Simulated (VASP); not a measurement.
Calculation: PBEsol GGA, VASP's PBE PAW potentials (set 64) (plane waves; VASP).

Input for VASP

**KPOINTS**
```
K-points
0
G
 9 9 9
```

POSCAR:
```
Be2C
1
   -0.0000000000     2.1250549071     2.1250549071
    2.1250549071    -0.0000000000     2.1250549071
    2.1250549071     2.1250549071     0.0000000000
Be C
2 1
Direct
  0.2500000000   0.2500000000   0.2500000000
  0.7500000000   0.7500000000   0.7500000000
  0.0000000000   0.0000000000   0.0000000000
```

**INCAR**
```
! general
SYSTEM =Be2C
PREC   =Accurate
ENCUT  =620
LREAL  =.False.
LASPH  =.True.

! electronic loop
EDIFF  =1E-6
NELM   =100
ALGO   =Normal

! smearing
ISMEAR =0
SIGMA  =0.05

! functional
GGA    =PS

! ions
IBRION =2
NSW    =40
ISIF   =3
EDIFFG =-0.02
PSTRESS=100

! output
LWAVE  =.False.
LCHARG =.False.
```

POTCAR, in this order: Be C (PBE.64 set). Program: vasp_std.

Output

File OUTCAR:
```
 ion  position               nearest neighbor table
   1  0.250  0.250  0.250-   3 1.84   3 1.84   3 1.84   3 1.84   2 2.13   2 2.13   2 2.13   2 2.13
                             2 2.13   2 2.13
   2  0.750  0.750  0.750-   3 1.84   3 1.84   3 1.84   3 1.84   1 2.13   1 2.13   1 2.13   1 2.13
                             1 2.13   1 2.13
   3  0.000  0.000  0.000-   2 1.84   2 1.84   2 1.84   1 1.84   2 1.84   1 1.84   1 1.84   1 1.84
  LATTYP: Found a face centered cubic cell.
 ALAT       =     4.2501098142
 Subroutine PRICEL returns:
 Original cell was already a primitive cell.
 Subroutine GETGRP returns: Found 48 space group operations
The static configuration has the point symmetry O_h .
The dynamic configuration has the point symmetry O_h .
 Subroutine INISYM returns: Found 48 space group operations
 Subroutine IBZKPT returns following result:
 Found     35 irreducible k-points:

 Following reciprocal coordinates:
            Coordinates               Weight
  0.000000  0.000000  0.000000      1.000000
  0.111111  0.000000  0.000000      8.000000
  0.222222  0.000000  0.000000      8.000000
  0.333333  0.000000  0.000000      8.000000
  0.444444  0.000000  0.000000      8.000000
  0.111111  0.111111  0.000000      6.000000
  0.222222  0.111111  0.000000     24.000000
  0.333333  0.111111  0.000000     24.000000
  0.444444  0.111111  0.000000     24.000000
 -0.444444  0.111111  0.000000     24.000000
 -0.333333  0.111111  0.000000     24.000000
 -0.222222  0.111111  0.000000     24.000000
 -0.111111  0.111111  0.000000     12.000000
  0.222222  0.222222  0.000000      6.000000
  0.333333  0.222222  0.000000     24.000000
  0.444444  0.222222  0.000000     24.000000
 -0.444444  0.222222  0.000000     24.000000
 -0.333333  0.222222  0.000000     24.000000
 -0.222222  0.222222  0.000000     12.000000
  0.333333  0.333333  0.000000      6.000000
  0.444444  0.333333  0.000000     24.000000
 -0.444444  0.333333  0.000000     24.000000
 -0.333333  0.333333  0.000000     12.000000
  0.444444  0.444444  0.000000      6.000000
 -0.444444  0.444444  0.000000     12.000000
  0.333333  0.222222  0.111111     24.000000
  0.444444  0.222222  0.111111     48.000000
 -0.444444  0.222222  0.111111     48.000000
  0.444444  0.333333  0.111111     24.000000
 -0.444444  0.333333  0.111111     48.000000
 -0.333333  0.333333  0.111111     48.000000
 -0.222222  0.333333  0.111111     24.000000
 -0.444444  0.444444  0.111111     24.000000
 -0.333333  0.444444  0.111111     24.000000
 -0.333333  0.444444  0.222222     24.000000
   k-points           NKPTS =     35   k-points in BZ     NKDIM =     35   number of bands    NBANDS=      8
   number of dos      NEDOS =    301   number of ions     NIONS =      3
   total plane-waves  NPLWV =  13824
   dimension x,y,z NGX =    24 NGY =   24 NGZ =   24
   dimension x,y,z NGXF=    48 NGYF=   48 NGZF=   48
   ions per type =               2   1
   PREC   = accura    normal or accurate (medium, high low for compatibility)
   ISTART =      0    job   : 0-new  1-cont  2-samecut
   ICHARG =      2    charge: 1-file 2-atom 10-const
   ISPIN  =      1    spin polarized calculation?
   LNONCOLLINEAR =      F non collinear calculations
   LSORBIT =      F    spin-orbit coupling
   INIWAV =      1    electr: 0-lowe 1-rand  2-diag
   ENCUT  =  620.0 eV  45.57 Ry    6.75 a.u.   6.10  6.10  6.10*2*pi/ulx,y,z
   NELM   =    100;   NELMIN=  2; NELMDL= -5     # of ELM steps
   EDIFF  = 0.1E-05   stopping-criterion for ELM
   LREAL  =      F    real-space projection
   NLSPLINE    = F    spline interpolate recip. space projectors
   LMAXMIX     =    2 max onsite mixed and CHGCAR
   VOSKOWN=      0    Vosko Wilk Nusair interpolation
   EDIFFG = -.2E-01   stopping-criterion for IOM
...
```

File OSZICAR:
```
       N       E                     dE             d eps       ncg     rms          rms(c)
DAV:   1     0.864522428133E+01    0.86452E+01   -0.45669E+03   560   0.106E+03
DAV:   2    -0.189654050792E+02   -0.27611E+02   -0.26088E+02   872   0.148E+02
DAV:   3    -0.194867211375E+02   -0.52132E+00   -0.52132E+00   704   0.202E+01
DAV:   4    -0.194882830768E+02   -0.15619E-02   -0.15619E-02   880   0.128E+00
DAV:   5    -0.194882840016E+02   -0.92481E-06   -0.92481E-06   712   0.227E-02    0.542E+00
DAV:   6    -0.184623372003E+02    0.10259E+01   -0.39013E+00   584   0.112E+01    0.225E+00
DAV:   7    -0.183986747036E+02    0.63662E-01   -0.18354E-01   816   0.328E+00    0.127E+00
DAV:   8    -0.183856283793E+02    0.13046E-01   -0.10493E-02   592   0.132E+00    0.140E-01
DAV:   9    -0.183856424637E+02   -0.14084E-04   -0.75248E-05   880   0.899E-02    0.107E-01
DAV:  10    -0.183856613500E+02   -0.18886E-04   -0.73852E-05   688   0.624E-02    0.973E-03
DAV:  11    -0.183856584360E+02    0.29141E-05   -0.13236E-05   632   0.220E-02    0.274E-03
DAV:  12    -0.183856583578E+02    0.78126E-07   -0.86573E-07   352   0.780E-03
   1 F= -.17187733E+02 E0= -.17187733E+02  d E =-.171877E+02
```

File OUTCAR:
```
------------------------ aborting loop because EDIFF is reached ----------------------------------------
  FORCE on cell =-STRESS in cart. coord.  units (eV):
  Direction    XX          YY          ZZ          XY          YZ          ZX
  --------------------------------------------------------------------------------------
  Total        1.2005531      1.2005531      1.2005531      0.0000000      0.0000000      0.0000000
  in kB      100.2193327    100.2193327    100.2193327      0.0000000      0.0000000      0.0000000
  external PRESSURE =       0.2193327 kB  Pullay stress =     100.0000000 kB
  volume of cell :       19.19
      direct lattice vectors                 reciprocal lattice vectors
     0.000000000  2.125054907  2.125054907    -0.235288038  0.235288038  0.235288038
     2.125054907  0.000000000  2.125054907     0.235288038 -0.235288038  0.235288038
     2.125054907  2.125054907  0.000000000     0.235288038  0.235288038 -0.235288038
  FREE ENERGIE OF THE ION-ELECTRON SYSTEM (eV)
  ---------------------------------------------------
  free  energy   TOTEN  =       -18.3856583578 eV

  energy  without entropy=      -18.3856583578  energy(sigma->0) =      -18.38565836
  enthalpy is  TOTEN    =       -17.1877326621 eV   P V=        1.1979256958

 reached required accuracy - stopping structural energy minimisation
```
(Selected blocks of OUTCAR.)

The compound is Be2C in the antifluorite structure. It was relaxed first under an external pressure of 10 GPa.
